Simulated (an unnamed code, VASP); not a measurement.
**GeH in two plane-wave programs**

Aim: how closely do two programs agree when they are given the same cell, functional and k mesh? Of the first pair: The structure shown is the start of the unnamed-code relaxation below; VASP solves that cell, so the two are compared at the walk's first step.

Calculated with the unnamed code; plane waves, with VASP 6.6.1 beside it; PBE with D3(BJ).

## 1. Starting point

The cell holds 8 atoms: 4 Ge and 4 H. Its edges and angles: a = 4.090 Å, b = 4.090 Å, c = 47.200 Å, α = 90.0°, β = 90.0°, γ = 120.0°. Vacuum lies along c.

## 2. The unnamed code: relaxation, PBE with D3(BJ)

The unnamed code runs on its PAW soft_1 files.

The two programs are compared at the cell with which this relaxation starts, whose forces are those of its first step.

Contents of input.yaml:

```yaml
crystal:
  lattice:
    - [4.09, 0.0, 0.0]
    - [-2.045, 3.5420439015, 0.0]
    - [0.0, 0.0, 47.2]
  atoms:
    - { symbol: Ge, position: [0.3333333333, 0.6666666667, 0.4425847458] }
    - { symbol: Ge, position: [0.6666666667, 0.3333333333, 0.4269067796] }
    - { symbol: H, position: [0.3333333333, 0.6666666667, 0.4756355932] }
    - { symbol: H, position: [0.6666666667, 0.3333333333, 0.3938559322] }
    - { symbol: Ge, position: [0.3333333333, 0.6666666667, 0.5730932204] }
    - { symbol: Ge, position: [0.6666666667, 0.3333333333, 0.5574152542] }
    - { symbol: H, position: [0.3333333333, 0.6666666667, 0.6061440678] }
    - { symbol: H, position: [0.6666666667, 0.3333333333, 0.5243644068] }
  periodic: [true, true, false]
kpoints:
  mp_grid: { grid: [6, 6, 1] }
hamiltonian:
  xc: pbe
  dispersion: d3bj
  pseudopotentials: { kind: paw, paw: { folder: soft_1 } }
scf:
  occupations: { method: fermi_dirac, width: 0.02 }
relax:
  f_tol: 0.01
  max_steps: 100
  cell: {}
```

Started as:

```
dft run input.yaml --threads 4 --pin off --max-ram 17510MiB --backend cpu --events-out ev --progress --plain --runs-dir out
```

Numbers of over 12 decimals in the logs are rounded to 6 here.

The program printed:

```text
Engine: dft, x86_64-unknown-linux-gnu
Pseudopotentials: kind: paw
Pseudopotential: Ge, paw, valence charge 14, recommended cutoff 420 eV (normal), soft_1/Ge.paw
Pseudopotential: H, paw, valence charge 1, recommended cutoff 420 eV (normal), soft_1/H.paw
Functional definition: PBE
  parameter kappa = 0.804
  parameter beta = 0.066725
  exchange = pbe_x(kappa = kappa, mu = beta*pi^2/3)
  correlation = pbe_c(beta = beta)
Crystal: 8 atoms, lattice volume = 683.784 Å³
Basis set: ecut = 420 eV, 13273 PW (Γ), exchange–correlation on 60×60×640 points (8 copies of the dense FFT grid, shifted against one another)
Bands: 38, of which v1, the nominal top of the filled ones, is band 30 counted from 1 (29 counted from 0)
Symmetry: 12 space group operations
Space group: P-3m1 (ITA 164), of the structure as read, at distance tolerance 8.8e-5 Å
k-points: 7 of 36
Non-local potential: Ge, projectors of the file, l = 0: 2, l = 1: 2, l = 2: 3, l = 3: 1
Non-local potential: H, projectors of the file, l = 0: 2, l = 1: 1
PAW form: soft (Blöchl's): semilocal exchange-correlation on the pseudo side does not see the compensation charge
PAW one-centre angular grid: Ge, 590 points (default); XC on 64 Gauss nodes
PAW one-centre angular grid: H, 110 points (default); XC on 64 Gauss nodes
Initial density: superposition of atomic densities (neutral atoms: chi_scale 0, normalization atom)
Initial wavefunctions: pseudopotential atomic-orbital guess
Functional: x = pbe(κ = 0.804, μ = 0.219515), c = pbe(β = 0.066725)
SCF iter   1: F=—  HF=-17244.332098 eV  |F-HF|=—  |Δ(HF+E_count)|=         —  Δρ=2.49e-2  dr2=3.56e0  ethr=3.10e-3  ⟨swp⟩=11.6  Hψ=1368  notcnv=0
preconditioner: auto → Resta (q_TF=auto, 1.819 Å⁻¹)  ε∞=1.5  [insulator: Δε(μ)=0.932 eV  Ē_g=9.439 eV  σ=0.020 eV  W_gap=1.00  n_scr=68 (ndim 8)  ℏωp=6.4 eV  f_vac=0.740  D(μ)=0.00/eV (n_scr^D=0)  ε∞_Penn≈1.5  vacuum switching on, ρ_ref=6.5e-3 e/Å³]
SCF iter   2: F=—  HF=-17243.502321 eV  |F-HF|=—  |Δ(HF+E_count)|=   8.30e-1  Δρ=1.05e-2  dr2=6.76e-1  ethr=3.10e-3  ⟨swp⟩=3.4  Hψ=438  notcnv=0  defer=15
SCF iter   3: F=—  HF=-17243.339454 eV  |F-HF|=—  |Δ(HF+E_count)|=   1.63e-1  Δρ=1.26e-3  dr2=9.78e-3  ethr=1.13e-3  ⟨swp⟩=4.1  Hψ=424  notcnv=0  defer=15
SCF iter   4: F=—  HF=-17243.337434 eV  |F-HF|=—  |Δ(HF+E_count)|=   2.02e-3  Δρ=5.02e-4  dr2=2.86e-3  ethr=1.63e-5  ⟨swp⟩=5.0  Hψ=638  notcnv=0  defer=15
SCF iter   5: F=—  HF=-17243.337687 eV  |F-HF|=—  |Δ(HF+E_count)|=   2.53e-4  Δρ=2.50e-4  dr2=1.74e-3  ethr=4.77e-6  ⟨swp⟩=4.1  Hψ=564  notcnv=0  defer=15
SCF iter   6: F=—  HF=-17243.337543 eV  |F-HF|=—  |Δ(HF+E_count)|=   1.44e-4  Δρ=1.03e-4  dr2=2.11e-4  ethr=2.89e-6  ⟨swp⟩=1.9  Hψ=282  notcnv=0  defer=15
SCF iter   7: F=—  HF=-17243.337517 eV  |F-HF|=—  |Δ(HF+E_count)|=   2.59e-5  Δρ=3.27e-5  dr2=2.05e-5  ethr=3.52e-7  ⟨swp⟩=3.1  Hψ=513  notcnv=0  defer=15
SCF iter   8: F=—  HF=-17243.337542 eV  |F-HF|=—  |Δ(HF+E_count)|=   2.45e-5  Δρ=5.63e-6  dr2=4.34e-7  ethr=3.42e-8  ⟨swp⟩=2.3  Hψ=336  notcnv=0  defer=15
SCF iter   9: F=-17243.337542 eV  HF=-17243.337542 eV  |F-HF|=1.89e-8  |Δ(HF+E_count)|=   2.80e-7  Δρ=1.45e-6  dr2=2.21e-8  ethr=1.67e-10  ⟨swp⟩=6.1  Hψ=1195  notcnv=0
SCF 1 converged in 9 iterations: F = -17243.337542 eV  dr2 = 2.21e-8
  greatest PAW one-centre occupation: 0.998 electrons in one spin orbital (limit 2), on the Ge atom at site 5 (counted from 0), in its partial waves of l = 2
relax step   1: F+E_penalty+E_count = -17243.33754194 eV  Δ(F+E_penalty+E_count) = +0.000e0 eV  max|allowed force component| = 1.334e-1 eV/Å  Δτ_max = 0.0000 Å  P = -1.536 N/m  Ω = 683.784 Å³  fix = [c, alpha, beta]  reactions: c +0.000 N/m  (9 SCF iters, dr2 threshold 1.00e-7 eV, accepted)
[...]
relax step   5: F+E_penalty+E_count = -17243.42670365 eV  Δ(F+E_penalty+E_count) = -7.093e-3 eV  max|allowed force component| = 3.990e-2 eV/Å  Δτ_max = 0.1941 Å  P = +0.361 N/m  Ω = 665.462 Å³  energy of the carried Pulay correction = +1.634e-3 eV  fix = [c, alpha, beta]  reactions: c +0.000 N/m  (7 SCF iters, dr2 threshold 2.53e-7 eV, accepted)
[...]
relax step   6: F+E_penalty+E_count = -17243.42824118 eV  Δ(F+E_penalty+E_count) = -1.538e-3 eV  max|allowed force component| = 1.276e-2 eV/Å  Δτ_max = 0.0628 Å  P = -0.057 N/m  Ω = 670.244 Å³  energy of the carried Pulay correction = +1.203e-3 eV  fix = [c, alpha, beta]  reactions: c -0.000 N/m  (7 SCF iters, dr2 threshold 9.95e-8 eV, accepted)
[...]
relax step   7: F+E_penalty+E_count = -17243.42854828 eV  Δ(F+E_penalty+E_count) = -3.071e-4 eV  max|allowed force component| = 1.021e-3 eV/Å  Δτ_max = 0.0158 Å  P = +0.000 N/m  Ω = 669.435 Å³  energy of the carried Pulay correction = +1.276e-3 eV  fix = [c, alpha, beta]  reactions: c +0.000 N/m  (7 SCF iters, dr2 threshold 1.02e-8 eV, accepted)
[...]
relax step   8: F+E_penalty+E_count = -17243.42740174 eV  Δ(F+E_penalty+E_count) = +1.147e-3 eV  max|allowed force component| = 7.590e-4 eV/Å  Δτ_max = 0.0000 Å  P = -0.008 N/m  Ω = 669.435 Å³  fix = [c, alpha, beta]  reactions: c -0.000 N/m  stress off target by 8.19e-3 N/m on what of the cell is left free  SCF on the basis re-selected at this cell (its energy is not comparable with the rows above)  (6 SCF iters)
basis re-selected at this cell: Δ(F+E_penalty+E_count) = +1.147e-3 eV, ΔP = -0.009 N/m vs the last step (what re-selecting the basis moved, of the pressure what is left beyond the Pulay correction that the steps carried, after the strain that the cell walked since its last selection, with what the two solves' SCF thresholds leave and, on support functions, any second-order correction that the steps lacked; it is no m [...]
SCF converged after 6 iterations
Free energy (F): -17243.427402 eV
Harris-Foulkes:  -17243.427402 eV  (|F-HF|=1.24e-10)
Internal energy: -17243.427402 eV  (E = F + TS)
E sigma→0 (E₀):  -17243.427402 eV
Fermi energy:    -4.394766 eV
--- Per-component energies (eV) ---
  E_band       = -1346.824838
  E_kinetic    = 422.012858
  E_local      = -214670.378637  (includes V_loc(G=0)·N_el)
  E_nonlocal   = 876.604224
  E_hartree    = 106752.016874
  E_xc         = -319.696418
  E_vxc        = -303.074212  (∫ρ·V_xc dr)
  E_paw        = -8059.665051  (= ΣΔE_a)
  E_vpaw       = -1176.019539  (= ΣTr[D̂ρ^β])
  E_aug_tail   = -0.003651  (compensation charges beyond the density's cutoff)
  E_ewald      = 97756.545751
  E_disp       = -0.863353  (pairwise vdW)
  E_smearing   = -0.000000  (= −TS)
  E_closure    = -0.000000  (closes the sum)
  Σ components = -17243.427402   (vs F -17243.427402, Δ=0.00e0)
--- Forces (eV/Å), atoms counted from 1 ---
  atom   1  Ge     0.00000000    -0.00000000     0.00075901
  atom   2  Ge     0.00000000     0.00000000     0.00007683
  atom   3  H     -0.00000000     0.00000000     0.00069905
  atom   4  H      0.00000000    -0.00000000    -0.00050709
  atom   5  Ge    -0.00000000    -0.00000000    -0.00007683
  atom   6  Ge     0.00000000     0.00000000    -0.00075901
  atom   7  H     -0.00000000     0.00000000     0.00050709
  atom   8  H     -0.00000000    -0.00000000    -0.00069905
  max |Σ_I F_I| component: 1.39e-17 eV/Å
--- 2D stress c σ (N/m, compression-positive) ---
       -0.008188       0.000000       0.000000
        0.000000      -0.008188       0.000000
        0.000000       0.000000      -0.000000
  P = ½ c Tr σ = -0.0082 N/m
--- Relaxed structure (7 steps of the walk, 7 accepted, 1 SCFs on fresh bases) ---
  F+E_penalty+E_count = -17243.42740174 eV   max|allowed force component| = 7.590e-4 eV/Å   (the final SCF, on the basis selected at the relaxed cell)
  cell:  # Å, volume = 669.4347 Å³
    - [4.046857, 0, 0]
    - [-2.023428, 3.504681, 0]
    - [0, 0, 47.2]
  atoms:
    - { symbol: Ge, position: [0.333333, 0.666667, 0.456446] }
    - { symbol: Ge, position: [0.666667, 0.333333, 0.440875] }
    - { symbol: H, position: [0.333333, 0.666667, 0.489213] }
    - { symbol: H, position: [0.666667, 0.333333, 0.408030] }
    - { symbol: Ge, position: [0.333333, 0.666667, 0.559125] }
    - { symbol: Ge, position: [0.666667, 0.333333, 0.543554] }
    - { symbol: H, position: [0.333333, 0.666667, 0.591970] }
    - { symbol: H, position: [0.666667, 0.333333, 0.510787] }
```

Run time: 9.6 s. Hardware: 4 threads of AMD EPYC 9R45 (Zen 5), shared host; peak memory 1.2 GiB.

In the SCF lines HF is the Harris–Foulkes energy and dr2 the Hartree energy of the density residual, in eV; the loop may stop once dr2 is under the threshold and the program's other checks hold. Hψ counts applications of the Hamiltonian.

## 3. VASP: single point, PBE with D3(BJ), start cell, pair 1

The same cell, functional, mesh and smearing now go to VASP, with its own data sets.

Lines of VASP's logs that name or quote its potential files are left out.

Contents of INCAR:

```
SYSTEM = GeH
PREC = Accurate
ENCUT = 410
EDIFF = 1E-06
NELM = 120
ISMEAR = -1
SIGMA = 0.02
LREAL = .FALSE.
ALGO = Normal
GGA = PE
IVDW = 12
NBANDS = 38
LORBIT = 11
LWAVE = .FALSE.
LCHARG = .FALSE.
ISIF = 2
LDIPOL = .TRUE.
IDIPOL = 3
DIPOL = 0.5 0.5 0.5
LVHAR = .TRUE.
LASPH = .TRUE.
GGA_COMPAT = .FALSE.
EFERMI = MIDGAP
NELMDL = -8
KPAR = 2
```

Contents of POSCAR:

```
GeH
1.0
    4.0900000000      0.0000000000      0.0000000000
   -2.0450000000      3.5420440000      0.0000000000
    0.0000000000      0.0000000000     47.2000000000
Ge H
4 4
Direct
    0.3333333804      0.6666667608      0.4425847458
    0.6666667137      0.3333334275      0.4269067797
    0.3333333804      0.6666667608      0.5730932203
    0.6666667137      0.3333334275      0.5574152542
    0.3333333804      0.6666667608      0.4756355932
    0.6666667137      0.3333334275      0.3938559322
    0.3333333804      0.6666667608      0.6061440678
    0.6666667137      0.3333334275      0.5243644068
```

Contents of KPOINTS:

```
Automatic mesh
0
Gamma
6 6 1
0 0 0
```

PAW data sets: Ge_d and H (PBE family, release 64).

Started as:

```
mpirun -np 2 vasp_std
```

The program printed:

```text
[banner, memory and clock lines left out]
running    2 mpi-ranks, on    1 nodes
 distrk:  each k-point on    1 cores,    2 groups
 distr:  one band on    1 cores,    1 groups

 POSCAR found type information on POSCAR GeH
 POSCAR found :  2 types and       8 ions
 LDA part: xc-table for (Slater+PW92), standard interpolation
 POSCAR, INCAR and KPOINTS ok, starting setup
 FFT: planning ... GRIDC
 FFT: planning ... GRID_SOFT
 FFT: planning ... GRID
 WAVECAR not read
 entering main loop
       N       E                     dE             d eps       ncg     rms          rms(c)
DAV:   1     0.371679538364E+03    0.37168E+03   -0.27256E+04   660   0.149E+03
DAV:   2     0.155137304411E+02   -0.35617E+03   -0.34833E+03   718   0.317E+02
DAV:   3    -0.300197183147E+02   -0.45533E+02   -0.45369E+02   762   0.139E+02
DAV:   4    -0.318089724308E+02   -0.17893E+01   -0.17865E+01   630   0.345E+01
DAV:   5    -0.319035979856E+02   -0.94626E-01   -0.94620E-01   828   0.704E+00
DAV:   6    -0.319046257442E+02   -0.10278E-02   -0.10277E-02   762   0.675E-01
DAV:   7    -0.319046859468E+02   -0.60203E-04   -0.60202E-04   858   0.153E-01
DAV:   8    -0.319046872499E+02   -0.13031E-05   -0.13031E-05   754   0.210E-02    0.726E+00
DAV:   9    -0.311129595946E+02    0.79173E+00   -0.37328E-01   640   0.402E+00    0.413E+00
DAV:  10    -0.307760039871E+02    0.33696E+00   -0.11120E+00   586   0.485E+00    0.654E-01
DAV:  11    -0.307750937997E+02    0.91019E-03   -0.16793E-01   634   0.360E+00    0.347E-01
DAV:  12    -0.307743522374E+02    0.74156E-03   -0.13946E-02   658   0.818E-01    0.187E-01
DAV:  13    -0.307745025152E+02   -0.15028E-03   -0.16779E-03   606   0.714E-01    0.928E-02
DAV:  14    -0.307740504607E+02    0.45205E-03   -0.18246E-03   652   0.803E-01    0.446E-02
[...]
DAV:  22    -0.307748739293E+02   -0.40778E-04   -0.17289E-06   470   0.193E-02    0.869E-04
DAV:  23    -0.307749025299E+02   -0.28601E-04   -0.14094E-06   432   0.595E-03    0.542E-04
DAV:  24    -0.307749075284E+02   -0.49985E-05   -0.12824E-07   462   0.815E-03    0.752E-04
DAV:  25    -0.307749113136E+02   -0.37852E-05   -0.52350E-08   416   0.799E-03    0.274E-04
DAV:  26    -0.307749140577E+02   -0.27441E-05   -0.97600E-08   434   0.190E-03    0.325E-04
DAV:  27    -0.307749152597E+02   -0.12019E-05   -0.26907E-08   408   0.180E-03    0.368E-04
DAV:  28    -0.307749163275E+02   -0.10679E-05   -0.25805E-08   438   0.417E-03    0.894E-05
DAV:  29    -0.307749165477E+02   -0.22013E-06   -0.46117E-09   392   0.136E-03
   1 F= -.31503355E+02 E0= -.31503355E+02  d E =-.316130E-10
```

[end of part 1 of 2]

[Lines on the potential files, build, host, timing and source positions are cut from VASP's logs without a mark.]

[Logs are printed without paths, hosts, clocks, repeated set-up lines and the standing remarks that a program may print on its own settings, such as how far it seeks lower states.]

[Hosts, paths, dates, database ids (printed as entryN), source tags and the programs' standing remarks are cut or masked in the printed files.]

[VASP runs that did not converge can be left out without a line of their own.]
